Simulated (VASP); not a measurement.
A 63-atom supercell of MgO (rock salt) holds O vacancy in charge state +0. Its atoms are relaxed twice in PBE, with the total moment held at 0 and at 2 μB, and the energies are then computed in HSE06 at these fixed geometries. The numbers are results of HSE06 screened hybrid, VASP's PBE PAW potentials (set 64) (plane waves; VASP 6.6.1), not measurements. Settings: PREC = Normal, LREAL = Auto, ISYM = 0, EDIFF = 1E-5, 400 eV cut-off, 1×1×1 Γ-centred mesh, Gaussian smearing of 0.050 eV, potentials Mg O.

The supercell is sampled at Γ alone, which is coarse: total energies, pressure and levels can be off, energies of defects by several tenths of an eV.

Q: Which spin state lies lower, and by how much?

A: The state with 0 μB lies lower, by 2.72 eV.

The cell is a supercell with a defect, built from MgO (rock salt). The cell's shape and the atoms' positions come from PBE relaxations.
